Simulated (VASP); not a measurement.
# C (Diamond): VASP by hand and through ASE

Aim: repeat a VASP run on C (Diamond) through ASE, from several structure formats, and find the equilibrium volume by several routes. All runs use LDA. The start is a cell from a database of measured crystal structures.

Main program and level: VASP 6.6.1; LDA; plane waves and PAW (C).

## 1. Set-up

The structure is cubic, space group Fd-3m (No. 227). Conventional cell: a = 3.567 Å, b = 3.567 Å, c = 3.567 Å, α = 90.00°, β = 90.00°, γ = 90.00°. C has 4 C at 1.54 Å nearest.

Structure file:

```cif
data_structure
_symmetry_space_group_name_H-M 'P 1'
_symmetry_Int_Tables_number 1
_cell_length_a 2.5221
_cell_length_b 2.5221
_cell_length_c 2.5221
_cell_angle_alpha 60.000
_cell_angle_beta 60.000
_cell_angle_gamma 60.000
_cell_volume 11.34
loop_
_atom_site_label
_atom_site_type_symbol
_atom_site_fract_x
_atom_site_fract_y
_atom_site_fract_z
_atom_site_occupancy
C1 C 0.00000 0.00000 0.00000 1
C2 C 0.25000 0.25000 0.25000 1
```

## 2. Reference run

A single point writes out density, ELF and potential. LDA, the lowest rung, knows the local density alone.

File INCAR:

```
SYSTEM = C
PREC = Accurate
ENCUT = 520
EDIFF = 1E-06
NELM = 100
ISMEAR = -1
SIGMA = 0.05
LREAL = .FALSE.
ALGO = Normal
GGA = CA
NBANDS = 10
LORBIT = 11
LWAVE = .FALSE.
LCHARG = .TRUE.
ISIF = 2
LELF = .TRUE.
LVHAR = .TRUE.
```

File POSCAR:

```
C
1.0
    0.0000000000      1.7833700000      1.7833700000
    1.7833700000      0.0000000000      1.7833700000
    1.7833700000      1.7833700000      0.0000000000
C
2
Direct
    0.0000000000      0.0000000000      0.0000000000
    0.2500000000      0.2500000000      0.2500000000
```

File KPOINTS:

```
Automatic mesh
0
Gamma
11 11 11
0 0 0
```

Potentials, in the order of the species: C (LDA family, release 64).

Started as:

```console
> mpirun -np 2 vasp_std
```

What it wrote:

```text
[banner, memory and clock lines left out]
running    2 mpi-ranks, on    1 nodes
 distrk:  each k-point on    2 cores,    1 groups
 distr:  one band on    1 cores,    2 groups

 POSCAR found type information on POSCAR C
 POSCAR found :  1 types and       2 ions
 LDA part: xc-table for (Slater(with rela. corr.)+CA(PZ))
 , standard interpolation
 POSCAR, INCAR and KPOINTS ok, starting setup
 FFT: planning ... GRIDC
 FFT: planning ... GRID_SOFT
 FFT: planning ... GRID
 WAVECAR not read
 entering main loop
       N       E                     dE             d eps       ncg     rms          rms(c)
DAV:   1    -0.162065337397E+01   -0.16207E+01   -0.49518E+03  1136   0.794E+02
DAV:   2    -0.206527206575E+02   -0.19032E+02   -0.18492E+02  1552   0.125E+02
DAV:   3    -0.210362106212E+02   -0.38349E+00   -0.38273E+00  1310   0.144E+01
DAV:   4    -0.210372384736E+02   -0.10279E-02   -0.10278E-02  1230   0.811E-01
DAV:   5    -0.210372396967E+02   -0.12231E-05   -0.12231E-05  1266   0.285E-02    0.569E+00
DAV:   6    -0.204430561069E+02    0.59418E+00   -0.33988E-01  1162   0.428E+00    0.330E+00
DAV:   7    -0.202354823987E+02    0.20757E+00   -0.40069E-01  1210   0.466E+00    0.716E-01
DAV:   8    -0.202352426178E+02    0.23978E-03   -0.84633E-03  1200   0.822E-01    0.257E-02
DAV:   9    -0.202352318769E+02    0.10741E-04   -0.31581E-05  1232   0.474E-02    0.192E-02
DAV:  10    -0.202352333759E+02   -0.14989E-05   -0.17354E-06  1200   0.118E-02    0.441E-03
DAV:  11    -0.202352333157E+02    0.60227E-07   -0.57282E-08   622   0.200E-03
   1 F= -.20235233E+02 E0= -.20235233E+02  d E =-.680552E-10
```

Run time: 3.4 s. Hardware: 2 MPI ranks of Intel Xeon 6975P-C (Granite Rapids), shared host; peak memory 0.19 GiB; 5.7 s of CPU time.

The logs omit lines about the potential files and the build; timing stands in the text.

From OUTCAR (step 2):

```text
ion  position               nearest neighbor table
   1  0.000  0.000  0.000-   2 1.54   2 1.54   2 1.54   2 1.54
   2  0.250  0.250  0.250-   1 1.54   1 1.54   1 1.54   1 1.54

  LATTYP: Found a face centered cubic cell.
 ALAT       =     3.5667400000

 Subroutine GETGRP returns: Found 48 space group operations
 (whereof 24 operations were pure point group operations)

The static configuration has the point symmetry T_d .
 The point group associated with its full space group is O_h .

 Found     56 irreducible k-points:

   k-points           NKPTS =     56   k-points in BZ     NKDIM =     56   number of bands    NBANDS=     10

   dimension x,y,z NGX =    20 NGY =   20 NGZ =   20
   dimension x,y,z NGXF=    40 NGYF=   40 NGZF=   40

   ENCUT  =  520.0 eV  38.22 Ry    6.18 a.u.   4.69  4.69  4.69*2*pi/ulx,y,z

   NELECT =       8.0000    total number of electrons

 k-points in reciprocal lattice and weights: Automatic mesh
   0.00000000  0.00000000  0.00000000       0.001
   0.09090909  0.00000000  0.00000000       0.006
   0.18181818  0.00000000  0.00000000       0.006
   0.27272727  0.00000000  0.00000000       0.006
   0.36363636  0.00000000  0.00000000       0.006
   0.45454545  0.00000000  0.00000000       0.006
   0.09090909  0.09090909  0.00000000       0.005
   0.18181818  0.09090909  0.00000000       0.018
   0.27272727  0.09090909  0.00000000       0.018
[...]
-0.36363636  0.45454545  0.18181818       0.018
  -0.27272727  0.45454545  0.18181818       0.018

 average (electrostatic) potential at core
       1 -49.5049       2 -49.5049

 E-fermi :  10.6219

 k-point     1 :       0.0000    0.0000    0.0000
  band No.  band energies     occupation
      1     -11.5949      2.00000
      2       9.7238      2.00000
      3       9.7238      2.00000
      4       9.7239      2.00000
      5      15.2663      0.00000
      6      15.2663      0.00000
      7      15.2663      0.00000
      8      23.2805      0.00000
      9      28.7273      0.00000
    ...

 k-point     2 :       0.0909    0.0000    0.0000
  band No.  band energies     occupation
      1     -11.3662      2.00000
      2       8.3147      2.00000
      3       9.3475      2.00000
      4       9.3475      2.00000
      5      15.7586      0.00000
      6      15.7586      0.00000
      7      16.0891      0.00000
      8      23.4373      0.00000
      9      29.0902      0.00000
    ...

 k-point     3 :       0.1818    0.0000    0.0000
  band No.  band energies     occupation
      1     -10.6834      2.00000
      2       5.5016      2.00000
      3       8.5673      2.00000
      4       8.5673      2.00000
      5      16.7723      0.00000
      6      16.7723      0.00000
      7      17.2799      0.00000
      8      23.8777      0.00000
      9      29.7917      0.00000
    ...

  Total       -0.8235842     -0.8235842     -0.8235842     -0.0000000      0.0000000     -0.0000000
  in kB     -116.3226386   -116.3226386   -116.3226386     -0.0000000      0.0000000     -0.0000000
  external PRESSURE =    -116.3226386 kB  Pullay stress =       0.0000000 kB

  energy-cutoff  :      520.00
  volume of cell :       11.34
      direct lattice vectors                 reciprocal lattice vectors
     0.000000000  1.783370000  1.783370000    -0.280368067  0.280368067  0.280368067
     1.783370000  0.000000000  1.783370000     0.280368067 -0.280368067  0.280368067
     1.783370000  1.783370000  0.000000000     0.280368067  0.280368067 -0.280368067

 POSITION                                       TOTAL-FORCE (eV/Angst)
 -----------------------------------------------------------------------------------
      0.00000      0.00000      0.00000         0.000000      0.000000      0.000000
      0.89168      0.89168      0.89168        -0.000000     -0.000000     -0.000000
 -----------------------------------------------------------------------------------
    total drift:                                0.000000      0.000000      0.000000

  FREE ENERGIE OF THE ION-ELECTRON SYSTEM (eV)
  ---------------------------------------------------
  free  energy   TOTEN  =       -20.2352333157 eV

  energy  without entropy=      -20.2352333156  energy(sigma->0) =      -20.23523332

 total charge
# of ion       s       p       d       tot
------------------------------------------
    1        0.819   1.753   0.000   2.572
    2        0.819   1.753   0.000   2.572
--------------------------------------------------
tot          1.637   3.506   0.000   5.143

[... 3 further parts left out ...]
```

The gap is read on the k-mesh alone, so it is an upper bound where the band edges lie off the mesh. At this level the cell is under a tension of 11.6 GPa, so at these settings it is away from equilibrium.

This step gave:

```
SCF cycles                     : 11
electrons                      : 8
bands                          : 10
irreducible k-points           : 56
symmetry operations            : 48
free energy (TOTEN)            : -20.24 eV
Fermi energy                   : 10.62 eV
pressure                       : -11.63 GPa
metallic                       : no
valence top at k               : 0, 0, 0
conduction bottom at k         : 0.3636, 0.3636, 0
least direct gap at k          : 0, 0, 0
gap on the k-mesh              : 4.096 eV
least direct gap on the k-mesh : 5.542 eV
```

ELF in the ac plane of a cell with a along [110], b along [-110] and c along [001] of the cube at fractional y = 0.000, with atoms of C within 0.2 Å of it. It is the smooth field of the valence electrons, not physical close to the nuclei.

Ten even steps from '_' (0.03) to '@' (0.89), each cell a mean:
```
__::++**++--..__::++**++--..
--++++::--++==--++++::--++==
##@@##::++@@%%##@@##::++@@%%
==%%@@##%%@@**==%%@@##%%@@**
..++**==++##::..++**==++##::
++++--__..==++++++--__..==++
++--______::==++--______::==
..____________..____________
____..--::..______..--::..__
```
Columns run along a (5.0 Å), rows up along c (3.6 Å), edges of the conventional cell, whose origin can differ from the input's. Atoms in or near the plane, at fractional coordinates: C at (0.00, 0.50), C at (0.50, 0.50), C at (0.25, 0.75), C at (0.75, 0.75).

Valence density in the ac plane of a cell with a along [110], b along [-110] and c along [001] of the cube at fractional y = 0.000, with atoms of C within 0.2 Å of it. It is the smooth field of the valence electrons, not physical close to the nuclei.

Values in e/Å³, 9 rows by 14 columns, each cell a mean:
```
0.1 0.3 0.7 1.1 0.9 0.4 0.2 0.1 0.3 0.7 1.1 0.9 0.4 0.2
0.3 0.6 1.3 1.6 1.5 0.9 0.4 0.3 0.6 1.3 1.6 1.5 0.9 0.4
1.0 1.2 1.7 1.7 1.8 1.4 1.0 1.0 1.2 1.7 1.7 1.8 1.4 1.0
1.7 1.7 1.4 1.3 1.3 1.6 1.7 1.7 1.7 1.4 1.3 1.3 1.6 1.7
1.6 1.4 0.8 0.5 0.6 1.1 1.6 1.6 1.4 0.8 0.5 0.6 1.1 1.6
1.4 0.9 0.4 0.2 0.2 0.6 1.2 1.4 0.9 0.4 0.2 0.2 0.6 1.2
0.6 0.4 0.2 0.1 0.1 0.3 0.5 0.6 0.4 0.2 0.1 0.1 0.3 0.5
0.2 0.2 0.2 0.2 0.2 0.2 0.2 0.2 0.2 0.2 0.2 0.2 0.2 0.2
0.1 0.2 0.3 0.4 0.3 0.2 0.1 0.1 0.2 0.3 0.4 0.3 0.2 0.1
```
Columns run along a (5.0 Å), rows up along c (3.6 Å), edges of the conventional cell, whose origin can differ from the input's. Atoms in or near the plane, at fractional coordinates: C at (0.00, 0.50), C at (0.50, 0.50), C at (0.25, 0.75), C at (0.75, 0.75).

Electrostatic potential energy in the ac plane of a cell with a along [110], b along [-110] and c along [001] of the cube at fractional y = 0.000, with atoms of C within 0.2 Å of it. With pseudopotentials it is smooth inside the atoms' cores, unlike the true potential.

Ten even steps from '_' (-43 eV) to '@' (0 eV), each cell a mean:
```
@@@@##==++%%@@@@@@##==++%%@@
@@%%....__++@@@@%%....__++@@
**##....__++##**##....__++##
__::**--==++____::**--==++__
--__%%@@%%==__--__%%@@%%==__
..++@@@@@@##::..++@@@@@@##::
%%@@@@@@@@@@%%%%@@@@@@@@@@%%
@@@@@@@@@@@@@@@@@@@@@@@@@@@@
@@@@@@@@@@@@@@@@@@@@@@@@@@@@
```
Columns run along a (5.0 Å; values clipped at the 3rd and 97th percentile), rows up along c (3.6 Å), edges of the conventional cell, whose origin can differ from the input's. Atoms in or near the plane, at fractional coordinates: C at (0.00, 0.50), C at (0.50, 0.50), C at (0.25, 0.75), C at (0.75, 0.75).

The pressure is -11.63 GPa and the largest force 0.000 eV/Å, so the cell is not at a minimum at these settings.

## 3. A single point (LDA, through ASE)

The single point through ASE, with the structure read from a POSCAR.

File run.py:

```python
import numpy as np
from ase.calculators.vasp import Vasp
from ase.io import read
from ase.dft.bandgap import bandgap

atoms = read('structure.vasp')

calc = Vasp(
    xc='lda',
    pp='LDA',
    prec='Accurate',
    encut=520,
    ediff=1e-06,
    nelm=100,
    ismear=-1,
    sigma=0.05,
    lreal=False,
    algo='Normal',
    nbands=10,
    lorbit=11,
    lwave=False,
    lcharg=False,
    kpar=2,
    isif=2,
    pp_version='64',
    setups={'C': ''},
    kpts=(11, 11, 11),
    gamma=True,
    txt='vasp.out',
)
atoms.calc = calc

print("energy (eV):", round(atoms.get_potential_energy(), 6))
print("Fermi level (eV):", round(calc.get_fermi_level(), 4))
print("forces (eV/A):")
print(np.round(atoms.get_forces(), 4))
print("stress (GPa, Voigt, tension positive):", np.round(atoms.get_stress() * 160.21766, 3))
gap, p1, p2 = bandgap(calc, direct=False)
print("gap on the mesh (eV):", round(gap, 4))
```

File structure.vasp:

```
C
1.0
    0.0000000000      1.7833700000      1.7833700000
    1.7833700000      0.0000000000      1.7833700000
    1.7833700000      1.7833700000      0.0000000000
C
2
Direct
    0.0000000000      0.0000000000      0.0000000000
    0.2500000000      0.2500000000      0.2500000000
```

Started as:

```console
> export ASE_VASP_COMMAND="mpirun -np 2 vasp_std"
> python run.py
```

What it wrote:

```text
energy (eV): -20.235233
Fermi level (eV): 10.6219
forces (eV/A):
[[ 0.  0.  0.]
 [-0.  0. -0.]]
stress (GPa, Voigt, tension positive): [11.632 11.632 11.632 -0.    -0.     0.   ]
gap on the mesh (eV): 4.0962
```

Run time: 4.2 s. Hardware: 2 MPI ranks; peak memory 0.2 GiB.

The INCAR that ASE wrote:

```
ENCUT = 520.000000
SIGMA = 0.050000
EDIFF = 1.00e-06
ALGO = Normal
PREC = Accurate
ISIF = 2
ISMEAR = -1
KPAR = 2
LORBIT = 11
NBANDS = 10
NELM = 100
LCHARG = .FALSE.
LWAVE = .FALSE.
LREAL = .FALSE.
```

The KPOINTS that ASE wrote:

```
KPOINTS created by Atomic Simulation Environment
0
Gamma
11 11 11
0 0 0
```

VASP's own log, vasp.out:

```text
[banner, memory and clock lines left out]
running    2 mpi-ranks, on    1 nodes
 distrk:  each k-point on    1 cores,    2 groups
 distr:  one band on    1 cores,    1 groups

 POSCAR found type information on POSCAR C
 POSCAR found :  1 types and       2 ions
 LDA part: xc-table for (Slater(with rela. corr.)+CA(PZ))
 , standard interpolation
 POSCAR, INCAR and KPOINTS ok, starting setup
 FFT: planning ... GRIDC
 FFT: planning ... GRID_SOFT
 FFT: planning ... GRID
 WAVECAR not read
 entering main loop
       N       E                     dE             d eps       ncg     rms          rms(c)
DAV:   1    -0.162065337394E+01   -0.16207E+01   -0.49518E+03  1136   0.794E+02
[... 3 cycles as in an earlier step ...]
DAV:   5    -0.210372396968E+02   -0.12232E-05   -0.12231E-05  1266   0.285E-02    0.569E+00
[... 4 cycles as in an earlier step ...]
DAV:  10    -0.202352333759E+02   -0.14990E-05   -0.17354E-06  1200   0.118E-02    0.441E-03
DAV:  11    -0.202352333156E+02    0.60206E-07   -0.57282E-08   622   0.200E-03
   1 F= -.20235233E+02 E0= -.20235233E+02  d E =-.680552E-10
```

From OUTCAR (step 3):

```text
 Found     56 irreducible k-points:

   NELECT =       8.0000    total number of electrons

 E-fermi :  10.6219

  Total       -0.8235842     -0.8235842     -0.8235842     -0.0000000      0.0000000      0.0000000
  in kB     -116.3226387   -116.3226387   -116.3226387     -0.0000000      0.0000000      0.0000000
  external PRESSURE =    -116.3226387 kB  Pullay stress =       0.0000000 kB

 POSITION                                       TOTAL-FORCE (eV/Angst)
 -----------------------------------------------------------------------------------
      0.00000      0.00000      0.00000         0.000000      0.000000      0.000000
      0.89168      0.89168      0.89168        -0.000000      0.000000     -0.000000
 -----------------------------------------------------------------------------------
    total drift:                                0.000000      0.000000      0.000000

  FREE ENERGIE OF THE ION-ELECTRON SYSTEM (eV)
  ---------------------------------------------------
  free  energy   TOTEN  =       -20.2352333156 eV

[... 17 parts as in an earlier step ...]

[... 1 further part left out ...]
```

The energy equals that of the run typed by hand within 0.01 meV an atom.

(Part 1 of 4 ends here.)

[Lines on the potential files, build, host, timing and source positions are cut from VASP's logs without a mark.]

[Logs are printed without paths, hosts, clocks, repeated set-up lines and the standing remarks that a program may print on its own settings, such as how far it seeks lower states.]

[Hosts, paths, dates, database ids (printed as entryN), source tags and the programs' standing remarks are cut or masked in the printed files.]

[A measured line is paired with the nearest computed mode of its activity, which favours agreement.]

[In band tables of VASP the shares of atoms and orbitals are scaled to a sum of 1 inside the atoms' spheres.]
